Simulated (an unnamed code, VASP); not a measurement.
**PtS2: VASP beside the unnamed code**

Aim: how closely do two programs agree when they are given the same cell, functional and k mesh? The cell is taken from a series of runs on this material, whose earlier steps may have relaxed, scaled, displaced or heated it; both programs get it as it stands.

Program: the unnamed code. Level of theory: plane waves, with VASP 6.6.1 beside it; PBEsol. Results are calculated unless marked as measured.

**1. The starting structure**

The cell holds 3 atoms: 1 Pt and 2 S. Cell: a = 3.430 Å, b = 3.430 Å, c = 29.504 Å, α = 90.0°, β = 90.0°, γ = 120.0°. Vacuum lies along c.

As a file:

```cif
data_structure
_symmetry_space_group_name_H-M 'P 1'
_symmetry_Int_Tables_number 1
_cell_length_a 3.4298
_cell_length_b 3.4298
_cell_length_c 29.5040
_cell_angle_alpha 90.000
_cell_angle_beta 90.000
_cell_angle_gamma 120.000
_cell_volume 300.57
loop_
_atom_site_label
_atom_site_type_symbol
_atom_site_fract_x
_atom_site_fract_y
_atom_site_fract_z
_atom_site_occupancy
Pt1 Pt 0.00000 0.00000 0.33894 1
S2 S 0.33333 0.66667 0.38234 1
S3 S 0.66667 0.33333 0.29553 1
```

**2. The unnamed code: zone-centre phonons, PBEsol, pair 1**

The unnamed code runs on its PAW soft_1 files.

Second derivatives magnify differences that forces hide, and they need a tight electronic threshold.

input.yaml

```yaml
crystal:
  lattice:
    - [3.4297732245, 0.0, 0.0]
    - [-1.7148866123, 2.9702707417, 0.0]
    - [0.0, 0.0, 29.504]
  atoms:
    - { symbol: Pt, position: [0.0, 0.0, 0.3389370933] }
    - { symbol: S, position: [0.3333333333, 0.6666666667, 0.3823439415] }
    - { symbol: S, position: [0.6666666667, 0.3333333333, 0.2955302451] }
  periodic: [true, true, false]
kpoints:
  mp_grid: { grid: [9, 9, 1] }
hamiltonian:
  xc: pbesol
  pseudopotentials: { kind: paw, paw: { folder: soft_1 }, xc_functional: pbe }
scf:
  occupations: { method: fixed }
output:
  eigenvalues: true
phonons:
  method: dfpt
```

Launch:

```console
$ dft run input.yaml --threads 4 --pin off --max-ram 16384MiB --backend cpu --events-out ev --progress --plain --runs-dir out
```

Numbers of over 12 decimals in the logs are rounded to 6 here.

The log of the run:

```text
Warning: crystal.symmetry: narrowed to the stabiliser of the run's FFT grids — unitary ops 12 → 6. A phonons.method: dfpt run fills in the rows of the dynamical matrix that it does not solve by its symmetry operations, which is exact only for operations that map its FFT grids onto themselves: filled in by any other, the frequencies could depend on the order in which like atoms are typed, or, by more than the grids' own error, on where the crystal sits among the grids' points. Excluded: 6 operations. The run can therefore solve more perturbations, solve them on more k-points, or both, and cost more. [rest of the remark cut]
Engine: dft, aarch64-unknown-linux-gnu
Pseudopotentials: kind: paw
Pseudopotential: Pt, paw, valence charge 18, recommended cutoff 420 eV (normal), soft_1/Pt.paw
Pseudopotential: S, paw, valence charge 6, recommended cutoff 420 eV (normal), soft_1/S.paw
Functional definition: PBEsol
  exchange = pbesol_x
  correlation = pbesol_c
Crystal: 3 atoms, lattice volume = 300.568 Å³
Basis set: ecut = 420 eV, 5847 PW (Γ), exchange–correlation on 48×48×400 points (8 copies of the dense FFT grid, shifted against one another)
Bands: 19, of which v1, the nominal top of the filled ones, is band 15 counted from 1 (14 counted from 0)
Symmetry: 12 space group operations
k-points: 25 of 81 (irreducible under 2 space group operations, time reversal used)
Non-local potential: Pt, projectors of the file, l = 0: 3, l = 1: 2, l = 2: 2, l = 3: 1
Non-local potential: S, projectors of the file, l = 0: 2, l = 1: 2, l = 2: 1
PAW form: soft (Blöchl's): semilocal exchange-correlation on the pseudo side does not see the compensation charge
PAW frozen core: Pt, regenerated for the run's functional, and the local potential with it (the file was generated under x = pbe(κ = 0.804, μ = 0.219515), c = pbe(β = 0.066725))
PAW frozen core: S, regenerated for the run's functional, and the local potential with it (the file was generated under x = pbe(κ = 0.804, μ = 0.219515), c = pbe(β = 0.066725))
PAW one-centre angular grid: Pt, 590 points (default); XC on 64 Gauss nodes
PAW one-centre angular grid: S, 110 points (default); XC on 64 Gauss nodes
Initial density: superposition of atomic densities (neutral atoms: chi_scale 0, normalization atom)
Initial wavefunctions: pseudopotential atomic-orbital guess
Functional: x = pbesol(κ = 0.804, μ = 0.123457), c = pbesol(β = 0.046)
SCF iter   1: F=—  HF=-14157.631316 eV  |F-HF|=—  |Δ(HF+E_count)|=         —  Δρ=4.28e-2  dr2=6.36e0  ethr=3.10e-3  ⟨swp⟩=7.6  Hψ=3142  notcnv=0  defer=49
preconditioner: auto → none  [insulator: Δε(μ)=1.791 eV  Ē_g=9.521 eV  n_scr=16 (ndim 8)  ℏωp=10.0 eV  f_vac=0.781  ε∞_Penn≈2.1]
SCF iter   2: F=—  HF=-14158.412060 eV  |F-HF|=—  |Δ(HF+E_count)|=   7.81e-1  Δρ=4.02e-2  dr2=1.01e1  ethr=3.10e-3  ⟨swp⟩=5.8  Hψ=1872  notcnv=0  defer=50
SCF iter   3: F=—  HF=-14156.374371 eV  |F-HF|=—  |Δ(HF+E_count)|=    2.04e0  Δρ=1.14e-2  dr2=3.12e-1  ethr=3.10e-3  ⟨swp⟩=5.1  Hψ=1638  notcnv=0  defer=50
SCF iter   4: F=—  HF=-14156.313478 eV  |F-HF|=—  |Δ(HF+E_count)|=   6.09e-2  Δρ=2.78e-3  dr2=1.39e-2  ethr=1.04e-3  ⟨swp⟩=3.8  Hψ=1111  notcnv=0  defer=50
SCF iter   5: F=—  HF=-14156.310741 eV  |F-HF|=—  |Δ(HF+E_count)|=   2.74e-3  Δρ=3.01e-4  dr2=2.64e-4  ethr=4.64e-5  ⟨swp⟩=4.0  Hψ=1206  notcnv=0  defer=50
SCF iter   6: F=—  HF=-14156.310736 eV  |F-HF|=—  |Δ(HF+E_count)|=   5.29e-6  Δρ=9.92e-5  dr2=4.31e-5  ethr=8.79e-7  ⟨swp⟩=3.5  Hψ=1155  notcnv=0  defer=50
SCF iter   7: F=—  HF=-14156.310734 eV  |F-HF|=—  |Δ(HF+E_count)|=   1.65e-6  Δρ=3.41e-5  dr2=4.37e-6  ethr=1.44e-7  ⟨swp⟩=3.1  Hψ=888  notcnv=0  defer=50
SCF iter   8: F=—  HF=-14156.310738 eV  |F-HF|=—  |Δ(HF+E_count)|=   4.26e-6  Δρ=3.93e-6  dr2=5.26e-8  ethr=1.46e-8  ⟨swp⟩=3.1  Hψ=1019  notcnv=0  defer=50
SCF iter   9: F=—  HF=-14156.310590 eV  |F-HF|=—  |Δ(HF+E_count)|=   1.49e-4  Δρ=7.00e-7  dr2=1.46e-9  ethr=1.75e-10  ⟨swp⟩=4.0  Hψ=1296  notcnv=0  defer=50
SCF iter  10: F=-14156.310590 eV  HF=-14156.310590 eV  |F-HF|=5.46e-12  |Δ(HF+E_count)|=  6.55e-11  Δρ=1.34e-7  dr2=7.90e-11  ethr=1.00e-12  ⟨swp⟩=28.0  Hψ=7073  notcnv=0
SCF 1 converged in 10 iterations: F = -14156.310590 eV  dr2 = 7.90e-11
  greatest PAW one-centre occupation: 1.000 electrons in one spin orbital (limit 2), on the Pt atom at site 0 (counted from 0), in its partial waves of l = 0
DFPT response loops at Γ: preconditioner auto → none (the input reference at scf.mixing.eps_inf says where Resta's filter doesn't serve); β = 0.50; Broyden in place of MSR1
SCF converged after 10 iterations
Free energy (F): -14156.310590 eV
Harris-Foulkes:  -14156.310590 eV  (|F-HF|=5.46e-12)
Internal energy: -14156.310590 eV  (E = F + TS)
E sigma→0 (E₀):  -14156.310590 eV
Fermi energy:    -6.314359 eV
--- Per-component energies (eV) ---
  E_band       = -811.936039
  E_kinetic    = 808.270944
  E_local      = -52563.943545  (includes V_loc(G=0)·N_el)
  E_nonlocal   = 275.934232
  E_hartree    = 25721.859211
  E_xc         = -407.281214
  E_vxc        = -436.368304  (∫ρ·V_xc dr)
  E_paw        = -10530.279871  (= ΣΔE_a)
  E_vpaw       = -339.547770  (= ΣTr[D̂ρ^β])
  E_aug_tail   = 0.001117  (compensation charges beyond the density's cutoff)
  E_ewald      = 22538.717606
  E_core_change = 0.410930  (= ΣΔE_core)
  E_smearing   = -0.000000  (= −TS)
  E_closure    = -0.000000  (closes the sum)
  Σ components = -14156.310590   (vs F -14156.310590, Δ=0.00e0)
--- Band table (eV; the first three rows and the last of 25) ---
  k-point 0: bands = [... 11 lower, -7.3346, -7.2609, -6.4050, -6.4050, -2.9072, -2.9072, -0.7591, -0.5525]
  k-point 1: bands = [... 11 lower, -7.8216, -7.0132, -6.3295, -6.3144, -3.6650, -3.1185, -0.4217, -0.2275]
  k-point 2: bands = [... 11 lower, -8.4058, -6.7995, -6.4176, -6.4118, -4.4531, -3.3738, 0.2037, 0.3740]
  k-point 24: bands = [... 11 lower, -8.2922, -8.0600, -7.4292, -6.4142, -4.5050, -3.4753, 0.6238, 1.1766]
--- Phonons (Γ-DFPT): 6 representative perturbations + reference, on 25 of 81 k-points (Σ response iterations 31) ---
  ASR residual: 3.776e-4 → 0.000e0 eV/Å²; symmetrization residual: 2.065e-5 eV/Å²
  The last average, over the group as it would stand without the narrowing to the FFT grids, took up to 1.115e-6 eV/Å² of the zone centre's force constants
  ASR residual per site (eV/Å²): 3.78e-4 5.31e-5 5.34e-5
  Γ frequencies (cm⁻¹): 0.00 0.00 0.00 303.48 303.48 323.47 338.49 338.49 346.62
  non-analytic LO–TO correction: not included (Born effective charges unavailable; polar crystals: no LO–TO splitting at Γ)
```

Wall time 29 s (4 threads of Arm Neoverse V2, shared host); peak memory 0.91 GiB.

Reading the cycles: dr2 is the Hartree energy of the density residual (eV), the measure of convergence; HF is the Harris–Foulkes estimate of the energy, which meets the free energy F at convergence.

(Continued in part 2 of 3.)

[Lines on the potential files, build, host, timing and source positions are cut from VASP's logs without a mark.]

[Logs are printed without paths, hosts, clocks, repeated set-up lines and the standing remarks that a program may print on its own settings, such as how far it seeks lower states.]

[Hosts, paths, dates, database ids (printed as entryN), source tags and the programs' standing remarks are cut or masked in the printed files.]

[VASP runs that did not converge can be left out without a line of their own.]
